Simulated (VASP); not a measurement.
# NbSi2B6 (Fm-3m) in VASP: further runs

The runs below take NbSi2B6 through single point, relaxation of cell and atoms, with PBE.

All numbers are computed with VASP 6.6.1; they aren't measurements. Logs are shortened: lines on timing, memory, paths and dates and some standing lists are left out, and cuts for length are marked.

## 1. The undisturbed crystal

Symmetry: Fm-3m, No. 225, cubic system. The conventional cell has a = 7.076 Å, b = 7.076 Å, c = 7.076 Å, α = 90.00°, β = 90.00°, γ = 90.00°. Around Nb (site symmetry m-3m) lie 6 B at 2.28 Å. Si (site symmetry -43m) has 12 B at 2.55 Å as nearest neighbours. B (site symmetry 4mm) is surrounded by 4 B at 1.78 Å.

The cell was built by a generator and needn't be a form met in nature.

## 2. Single point, PBE (species swapped into the Cs2GeF6 type (Fm-3m, No. 225))

Contents of INCAR:

```
SYSTEM = NbSi2B6
PREC     = Accurate       ! precision mode
ENCUT    = 520            ! plane-wave cutoff, eV
EDIFF    = 1E-7           ! SCF threshold, eV
ISMEAR   = 0              ! smearing method
SIGMA    = 0.1            ! smearing width, eV
LREAL    = .FALSE.        ! projectors in reciprocal space
LASPH    = .TRUE.         ! aspherical terms in the spheres
NELM     = 100            ! most SCF steps
ALGO     = Normal         ! electronic algorithm
ISIF     = 2              ! what is computed and relaxed
LWAVE    = .FALSE.        ! write WAVECAR
LCHARG   = .FALSE.        ! write CHGCAR
GGA      = PE             ! functional
NBANDS   = 30             ! bands
```

Contents of KPOINTS:

```
Automatic mesh
0
G
  10 10 10
  0 0 0
```

Contents of POSCAR:

```
NbSi2B6
1.0
    0.0000000000      3.5378714374      3.5378714374
    3.5378714374      0.0000000000      3.5378714374
    3.5378714374      3.5378714374      0.0000000000
Nb Si B
1 2 6
Direct
    0.0000000000      0.0000000000      0.0000000000
    0.2500000000      0.2500000000      0.2500000000
    0.7500000000      0.7500000000      0.7500000000
    0.6779151027      0.3220848973      0.3220848973
    0.3220848973      0.6779151027      0.3220848973
    0.3220848973      0.6779151027      0.6779151027
    0.6779151027      0.3220848973      0.6779151027
    0.3220848973      0.3220848973      0.6779151027
    0.6779151027      0.6779151027      0.3220848973
```

Potentials or basis: VASP PAW PBE potentials, release 64 (Nb_sv, Si, B).

Command:

```bash
> cat potpaw_PBE.64/Nb_sv/POTCAR potpaw_PBE.64/Si/POTCAR potpaw_PBE.64/B/POTCAR > POTCAR
> mpirun -np 1 vasp_std > vasp.out
```

OUTCAR:

```text
SYSTEM = NbSi2B6
   PREC = Accurate
   ENCUT = 520
   EDIFF = 1E-7
   ISMEAR = 0
   LREAL = .FALSE.
   LASPH = .TRUE.
   NELM = 100
   ISIF = 2
   GGA = PE

 ion  position               nearest neighbor table
   1  0.000  0.000  0.000-   4 2.28   5 2.28   6 2.28   7 2.28   8 2.28   9 2.28   2 3.06   3 3.06
                             3 3.06   3 3.06   3 3.06   2 3.06   2 3.06   2 3.06
   2  0.250  0.250  0.250-   4 2.55   5 2.55   8 2.55   6 2.55   7 2.55   6 2.55   7 2.55   8 2.55
                             9 2.55   4 2.55   5 2.55   9 2.55   1 3.06   1 3.06   1 3.06   1 3.06
   3  0.750  0.750  0.750-   5 2.55   4 2.55   4 2.55   5 2.55   6 2.55   7 2.55   9 2.55   6 2.55
                             9 2.55   7 2.55   8 2.55   8 2.55   1 3.06   1 3.06   1 3.06   1 3.06
   4  0.678  0.322  0.322-   5 1.78   7 1.78   8 1.78   9 1.78   1 2.28   2 2.55   3 2.55   3 2.55
                             2 2.55
   5  0.322  0.678  0.322-   4 1.78   6 1.78   8 1.78   9 1.78   1 2.28   2 2.55   3 2.55   3 2.55
                             2 2.55
   6  0.322  0.678  0.678-   5 1.78   7 1.78   8 1.78   9 1.78   1 2.28   2 2.55   3 2.55   2 2.55
                             3 2.55
   7  0.678  0.322  0.678-   4 1.78   6 1.78   8 1.78   9 1.78   1 2.28   2 2.55   3 2.55   2 2.55
                             3 2.55
   8  0.322  0.322  0.678-   4 1.78   5 1.78   6 1.78   7 1.78   1 2.28   2 2.55   2 2.55   3 2.55
                             3 2.55
   9  0.678  0.678  0.322-   4 1.78   5 1.78   6 1.78   7 1.78   1 2.28   3 2.55   2 2.55   2 2.55
                             3 2.55

  LATTYP: Found a face centered cubic cell.
 ALAT       =     7.0757428748

  Lattice vectors:

 A1 = (   0.0000000000,   3.5378714374,   3.5378714374)
 A2 = (   3.5378714374,   0.0000000000,   3.5378714374)
 A3 = (   3.5378714374,   3.5378714374,   0.0000000000)

Analysis of symmetry for initial positions (statically):
=====================================================================
 Subroutine PRICEL returns:
 Original cell was already a primitive cell.

 Routine SETGRP: Setting up the symmetry group for a
 face centered cubic supercell.

 Subroutine GETGRP returns: Found 48 space group operations
 (whereof 48 operations were pure point group operations)
 out of a pool of 48 trial point group operations.

The static configuration has the point symmetry O_h .

Analysis of symmetry for dynamics (positions and initial velocities):
=====================================================================
 Subroutine PRICEL returns:
 Original cell was already a primitive cell.

 Routine SETGRP: Setting up the symmetry group for a
 face centered cubic supercell.

 Subroutine GETGRP returns: Found 48 space group operations
 (whereof 48 operations were pure point group operations)
[... 131 lines left out ...]
   ISMEAR =     0;   SIGMA  =   0.10  broadening in eV -4-tet -1-fermi 0-gaus
   EFERMI_NEDOS =   21; number of points for ismear=-14 and -15
   IALGO  =     38    algorithm
   IMIX   =      4    mixing-type and parameters
     AMIX     =   0.40;   BMIX     =  1.00
     AMIX_MAG =   1.60;   BMIX_MAG =  1.00
  volume/ion in A,a.u.               =       9.84        66.41
  Fermi-wavevector in a.u.,A,eV,Ry     =   1.245502  2.353657 21.106370  1.551274
  Thomas-Fermi vector in A             =   2.379721
   LORBIT       =      0    0 simple, 1 ext, 2 COOP (PROOUT), +10 PAW based schemes
   GGA     = PE    functional components
   LHFCALC =     F    Hartree Fock is set to
   AEXX    =    0.0000 exact exchange contribution
   IVDW    =     0    specifies the selected vdW correction
   LEPSILON=     F    determine dielectric tensor
   LRPA    =     F    only Hartree local field effects (RPA)
 non-spin polarized calculation
 Gauss-broadening in eV      SIGMA  =   0.10
  energy-cutoff  :      520.00
  volume of cell :       88.56
 maximum number of plane-waves:      2421
 NGX is ok and might be reduce to    40
   NGX = 19   NGY = 19   NGZ = 19

 number of electron      39.0000000 magnetization

 Free energy of the ion-electron system (eV)
  ---------------------------------------------------
  ext. energy  EPLUGINS =         0.00000000
  ---------------------------------------------------
  free energy    TOTEN  =       -55.93481366 eV

  energy without entropy =      -55.92007382  energy(sigma->0) =      -55.92744374

 E-fermi :   8.6472     XC(G=0): -11.8679

 val. band max:        8.6290842462   @ k =  -0.3000   0.3000   0.1000
 cond. band min:       8.6794644501   @ k =  -0.3000   0.4000   0.2000
 fundamental gap:      0.0503802039
 Fermi energy:         8.6471891662

 k-point     1 :       0.0000    0.0000    0.0000
  band No.  band energies     occupation
      1     -45.3951      2.00000
      2     -21.5711      2.00000
      3     -21.5711      2.00000
      4     -21.5711      2.00000
      5      -6.8084      2.00000
      6      -0.7047      2.00000
[... 781 lines left out ...]
     29      13.8092      0.00000
     30      15.6255      0.00000

 [... further k-points ...]

------------------------ aborting loop because EDIFF is reached ----------------------------------------

  FORCE on cell =-STRESS in cart. coord.  units (eV):
  Direction    XX          YY          ZZ          XY          YZ          ZX
  --------------------------------------------------------------------------------------
  -------------------------------------------------------------------------------------
  Total       -0.0313633     -0.0313633     -0.0313633      0.0000000      0.0000000      0.0000000
  in kB       -0.5673832     -0.5673832     -0.5673832      0.0000000      0.0000000      0.0000000
  external PRESSURE =      -0.5673832 kB  Pullay stress =       0.0000000 kB

 VOLUME and BASIS-vectors are now :
 -----------------------------------------------------------------------------
  energy-cutoff  :      520.00
  volume of cell :       88.56
      direct lattice vectors                 reciprocal lattice vectors
     0.000000000  3.537871437  3.537871437    -0.141327917  0.141327917  0.141327917
     3.537871437  0.000000000  3.537871437     0.141327917 -0.141327917  0.141327917
     3.537871437  3.537871437  0.000000000     0.141327917  0.141327917 -0.141327917

 POSITION                                       TOTAL-FORCE (eV/Angst)
 -----------------------------------------------------------------------------------
      0.00000      0.00000      0.00000         0.000000     -0.000000      0.000000
      1.76894      1.76894      1.76894         0.000000      0.000000      0.000000
      5.30681      5.30681      5.30681         0.000000     -0.000000      0.000000
      2.27899      3.53787      3.53787        -0.020497     -0.000000      0.000000
      3.53787      2.27899      3.53787         0.000000     -0.020497      0.000000
      4.79675      3.53787      3.53787         0.020497     -0.000000      0.000000
      3.53787      4.79675      3.53787         0.000000      0.020497      0.000000
      3.53787      3.53787      2.27899         0.000000     -0.000000     -0.020497
      3.53787      3.53787      4.79675         0.000000     -0.000000      0.020497
 -----------------------------------------------------------------------------------
    total drift:                               -0.000000      0.000000      0.000000

  FREE ENERGIE OF THE ION-ELECTRON SYSTEM (eV)
  ---------------------------------------------------
  free  energy   TOTEN  =       -55.9348136615 eV

  energy  without entropy=      -55.9200738220  energy(sigma->0) =      -55.92744374
```

stdout:

```text
POSCAR found type information on POSCAR NbSiB
 POSCAR found :  3 types and       9 ions
 scaLAPACK will be used
 LDA part: xc-table for (Slater+PW92), standard interpolation
 POSCAR, INCAR and KPOINTS ok, starting setup
 FFT: planning ... GRIDC
 FFT: planning ... GRID_SOFT
 FFT: planning ... GRID
 WAVECAR not read
 entering main loop
```

Run time: 1.8 min. Hardware: 1 thread of AMD EPYC 9R45 (Zen 5), shared host; peak memory 0.26 GiB.

Results:

| Quantity | Value |
| --- | --- |
| Free energy | -55.9348 eV |
| Pressure | -0.1 GPa |
| Largest force | 0.020 eV/Å |
| Band gap on the k mesh | none (metal or under the smearing width) |

Forces in eV/Å, atoms in the order of the input:
```
Nb   0.000  0.000  0.000
Si   0.000  0.000  0.000
Si   0.000  0.000  0.000
B   -0.020  0.000  0.000
B    0.000 -0.020  0.000
B    0.020  0.000  0.000
B    0.000  0.020  0.000
B    0.000  0.000 -0.020
B    0.000  0.000  0.020
```

Levels at points of the mesh, in eV from the Fermi level:
```csv
k point,band 16,band 17,band 18,band 19,band 20,band 21,band 22,band 23,band 24,band 25
"(0.00, 0.00, 0.00)",-1.53,-1.53,-1.53,1.58,2.04,2.04,2.04,3.98,3.98,3.98
"(0.50, 0.00, 0.00)",-2.25,-1.91,-1.91,-1.81,-1.81,0.81,1.98,4.31,4.51,4.51
"(0.50, 0.50, 0.00)",-1.56,-1.56,-0.73,-0.73,1.02,1.05,1.40,1.99,2.48,2.80
```

## 3. Relaxation of cell and atoms, PBE (species swapped into the Cs2GeF6 type (Fm-3m, No. 225))

Contents of INCAR:

```
PREC = Accurate
ENCUT = 600
EDIFF = 1E-6
ISMEAR = 0
SIGMA = 0.1
LREAL = False
LASPH = True
NELM = 60
ALGO = Fast
ISIF = 3
LWAVE = False
LCHARG = False
GGA = PE
IBRION = 2
NSW = 100
EDIFFG = -0.01
```

Contents of KPOINTS:

```
regular mesh
0
Gamma
  10 10 10
```

Contents of POSCAR:

```
NbSi2B6
1.0
    0.0000000000      3.5450352864      3.5450352864
    3.5450352864      0.0000000000      3.5450352864
    3.5450352864      3.5450352864      0.0000000000
Nb Si B
1 2 6
Direct
    0.0000000000      0.0000000000      0.0000000000
    0.2500000000      0.2500000000      0.2500000000
    0.7500000000      0.7500000000      0.7500000000
    0.6775661975      0.3224338025      0.3224338025
    0.3224338025      0.6775661975      0.3224338025
    0.3224338025      0.6775661975      0.6775661975
    0.6775661975      0.3224338025      0.6775661975
    0.3224338025      0.3224338025      0.6775661975
    0.6775661975      0.6775661975      0.3224338025
```

Potentials or basis: VASP PAW PBE potentials, release 64 (Nb_sv, Si, B).

Command:

```bash
> cat potpaw_PBE.64/Nb_sv/POTCAR potpaw_PBE.64/Si/POTCAR potpaw_PBE.64/B/POTCAR > POTCAR
> mpirun -np 1 vasp_std > vasp.out
```

It took 4.6 min on 1 thread of AMD EPYC 9R45 (Zen 5), shared host; peak memory 0.29 GiB.

It converged, with:

* Free energy: -55.9408 eV
* Relaxed volume: 9.83 Å³/atom
* Relaxed cell: a = 5.002 Å, b = 5.002 Å, c = 5.002 Å, α = 60.00°, β = 60.00°, γ = 60.00°
* Space group after relaxing (to 0.05 Å): Fm-3m (No. 225)
* Energy gained by relaxing: 0.3 meV/atom
* Ionic steps: 3
* Pressure after relaxing: 0.0 GPa
* Largest force after relaxing: 0.009 eV/Å
* Band gap on the k mesh: none (metal or under the smearing width)

Forces in eV/Å, atoms in the order of the input:
```
Nb   0.000  0.000  0.000
Si   0.000  0.000  0.000
Si   0.000  0.000  0.000
B   -0.009  0.000  0.000
B    0.000 -0.009  0.000
B    0.009  0.000  0.000
B    0.000  0.009  0.000
B    0.000  0.000 -0.009
B    0.000  0.000  0.009
```

The path:
| step | energy change (eV) | largest force (eV/Å) | pressure (GPa) | volume (Å³) |
| --- | --- | --- | --- | --- |
| 1 | 0.0000 | 0.0709 | -0.89 | 89.10 |
| 2 | -0.0023 | 0.0007 | 0.17 | 88.40 |
| 3 | -0.0024 | 0.0086 | 0.05 | 88.48 |

Final structure:
```
Nb Si B
1.0
     0.00000    3.53679    3.53679
     3.53679    0.00000    3.53679
     3.53679    3.53679    0.00000
Nb Si B
1 2 6
Direct
  0.00000 0.00000 0.00000
  0.25000 0.25000 0.25000
  0.75000 0.75000 0.75000
  0.67799 0.32201 0.32201
  0.32201 0.67799 0.32201
  0.32201 0.67799 0.67799
  0.67799 0.32201 0.67799
  0.32201 0.32201 0.67799
  0.67799 0.67799 0.32201
```

Levels at points of the mesh, in eV from the Fermi level:
```
           k point  band 16  band 17  band 18  band 19  band 20  band 21  band 22  band 23  band 24
(0.00, 0.00, 0.00)    -1.53    -1.53    -1.53     1.59     2.04     2.04     2.04     3.98     3.98
(0.50, 0.00, 0.00)    -2.26    -1.91    -1.91    -1.81    -1.81     0.81     1.98     4.31     4.54
(0.50, 0.50, 0.00)    -1.56    -1.56    -0.74    -0.74     1.02     1.04     1.40     1.99     2.48
```

## 4. Single point, PBE (species swapped into the Cs2GeF6 type (Fm-3m, No. 225))

Contents of INCAR:

```
SYSTEM = NbSi2B6
ALGO     = Fast           ! electronic algorithm
EDIFF    = 1E-6           ! SCF threshold, eV
ENCUT    = 520            ! plane-wave cutoff, eV
GGA      = PE             ! functional
ISIF     = 2              ! what is computed and relaxed
ISMEAR   = 0              ! smearing method
LASPH    = .TRUE.         ! aspherical terms in the spheres
LCHARG   = .FALSE.        ! write CHGCAR
LREAL    = .FALSE.        ! projectors in reciprocal space
LWAVE    = .FALSE.        ! write WAVECAR
NBANDS   = 30             ! bands
NELM     = 100            ! most SCF steps
PREC     = Accurate       ! precision mode
SIGMA    = 0.1            ! smearing width, eV
```

Contents of KPOINTS:

```
k-points
0
G
  4 4 4
  0 0 0
```

Contents of POSCAR:

```
NbSi2B6
1.0
    0.0000000000      3.5206307000      3.5206307000
    3.5206307000      0.0000000000      3.5206307000
    3.5206307000      3.5206307000      0.0000000000
Nb Si B
1 2 6
Direct
    0.0000000000      0.0000000000      0.0000000000
    0.2500000000      0.2500000000      0.2500000000
    0.7500000000      0.7500000000      0.7500000000
    0.8000000000      0.2000000000      0.2000000000
    0.2000000000      0.8000000000      0.2000000000
    0.2000000000      0.8000000000      0.8000000000
    0.8000000000      0.2000000000      0.8000000000
    0.2000000000      0.2000000000      0.8000000000
    0.8000000000      0.8000000000      0.2000000000
```

Command:

```bash
> cat potpaw_PBE.64/Nb_sv/POTCAR potpaw_PBE.64/Si/POTCAR potpaw_PBE.64/B/POTCAR > POTCAR
> mpirun -np 1 vasp_std > vasp.out
```

Wall time 38 s (1 thread of AMD EPYC 9R45 (Zen 5), shared host); peak memory 0.2 GiB.

It converged, with:

```yaml
Free_energy: 4.3942 eV
Pressure: 163.6 GPa
Largest_force: 33.488 eV/Å
Band_gap_on_the_k_mesh: none (metal or under the smearing width)
```

Forces on the atoms (eV/Å):
```
Nb    0.000   0.000   0.000
Si    0.000   0.000   0.000
Si    0.000   0.000   0.000
B    33.488   0.000   0.000
B     0.000  33.488   0.000
B   -33.488   0.000   0.000
B     0.000 -33.488   0.000
B     0.000   0.000  33.488
B     0.000   0.000 -33.488
```

Levels at points of the mesh, in eV from the Fermi level:
```tsv
k point	band 16	band 17	band 18	band 19	band 20	band 21	band 22	band 23
(0.00, 0.00, 0.00)	-2.90	-2.90	-1.21	-1.21	-0.23	-0.23	-0.23	-0.18
(0.50, 0.00, 0.00)	-3.43	-3.27	-1.42	-1.42	0.24	1.42	1.68	1.68
(0.50, 0.50, 0.00)	-1.48	-0.87	-0.87	0.31	0.36	0.85	0.85	1.22
```

Caveat: the k mesh is coarse (spacing up to 0.39 Å⁻¹), so the values aren't converged; the pressure on the cell as given is tens of GPa; forces of over 1 eV/Å show positions far from the minimum, so gaps and moduli don't describe the material at rest.

## 5. Single point, PBE (species swapped into the Cs2GeF6 type (Fm-3m, No. 225))

INCAR, as its differences from that of step 4:

```diff
@@ -1,4 +1,4 @@
 SYSTEM = NbSi2B6
-ALGO     = Fast           ! electronic algorithm
-EDIFF    = 1E-6           ! SCF threshold, eV
+ALGO     = Normal         ! electronic algorithm
+EDIFF    = 1E-7           ! SCF threshold, eV
 ENCUT    = 520            ! plane-wave cutoff, eV
@@ -12,3 +12,3 @@
 NBANDS   = 30             ! bands
-NELM     = 100            ! most SCF steps
+NELM     = 80             ! most SCF steps
 PREC     = Accurate       ! precision mode
```

KPOINTS is that of step 4.

Contents of POSCAR:

```
NbSi2B6
1.0
    0.0000000000      3.5450352864      3.5450352864
    3.5450352864      0.0000000000      3.5450352864
    3.5450352864      3.5450352864      0.0000000000
Nb Si B
1 2 6
Direct
    0.0000000000      0.0000000000      0.0000000000
    0.2500000000      0.2500000000      0.2500000000
    0.7500000000      0.7500000000      0.7500000000
    0.6775661975      0.3224338025      0.3224338025
    0.3224338025      0.6775661975      0.3224338025
    0.3224338025      0.6775661975      0.6775661975
    0.6775661975      0.3224338025      0.6775661975
    0.3224338025      0.3224338025      0.6775661975
    0.6775661975      0.6775661975      0.3224338025
```

Command:

```bash
> cat potpaw_PBE.64/Nb_sv/POTCAR potpaw_PBE.64/Si/POTCAR potpaw_PBE.64/B/POTCAR > POTCAR
> mpirun -np 1 vasp_std > vasp.out
```

It took 23 s on 1 thread of AMD EPYC 9R45 (Zen 5), shared host; peak memory 0.2 GiB.

Results (log left out):

| Item | Value |
| --- | --- |
| Free energy | -55.6888 eV |
| Pressure | 0.0 GPa |
| Largest force | 0.023 eV/Å |
| Band gap on the k mesh | none (metal or under the smearing width) |

Forces in eV/Å, atoms in the order of the input:
```
Nb   0.000  0.000  0.000
Si   0.000  0.000  0.000
Si   0.000  0.000  0.000
B   -0.023  0.000  0.000
B    0.000 -0.023  0.000
B    0.023  0.000  0.000
B    0.000  0.023  0.000
B    0.000  0.000 -0.023
B    0.000  0.000  0.023
```

Levels at points of the mesh, in eV from the Fermi level:
| k point | band 16 | band 17 | band 18 | band 19 | band 20 | band 21 | band 22 | band 23 | band 24 | band 25 |
| --- | --- | --- | --- | --- | --- | --- | --- | --- | --- | --- |
| (0.00, 0.00, 0.00) | -1.68 | -1.68 | -1.68 | 1.38 | 1.86 | 1.86 | 1.86 | 3.78 | 3.78 | 3.78 |
| (0.50, 0.00, 0.00) | -2.39 | -2.06 | -2.06 | -1.97 | -1.97 | 0.63 | 1.81 | 4.12 | 4.33 | 4.33 |
| (0.50, 0.50, 0.00) | -1.72 | -1.72 | -0.88 | -0.88 | 0.83 | 0.91 | 1.21 | 1.83 | 2.29 | 2.63 |

Caveat: the k mesh is coarse (spacing up to 0.38 Å⁻¹), so the values aren't converged.

## 6. Summary

| task | cell | k mesh | cutoff (eV) | mesh quality | gap on the mesh (eV) | pressure (GPa) | largest force (eV/Å) |
| --- | --- | --- | --- | --- | --- | --- | --- |
| single point | species swapped into the Cs2GeF6 type (Fm-3m, No. 225) | 10 × 10 × 10 | 520 | not flagged | none | -0.1 | 0.02 |
| relaxation of cell and atoms | relaxed from: species swapped into the Cs2GeF6 type (Fm-3m, No. 225) | 10 × 10 × 10 | 600 | not flagged | none | 0.0 | 0.01 |
| single point | species swapped into the Cs2GeF6 type (Fm-3m, No. 225) | 4 × 4 × 4 | 520 | coarse | none | 0.0 | 0.02 |

Alike in all rows: level PBE; potentials or basis VASP PAW PBE potentials, release 64 (Nb_sv, Si, B); no spin polarisation; smearing gaussian 0.1 eV.

Caveats: some runs use coarse meshes.

Total energies depend on the potentials used, so only differences within one code and one set of settings carry meaning.
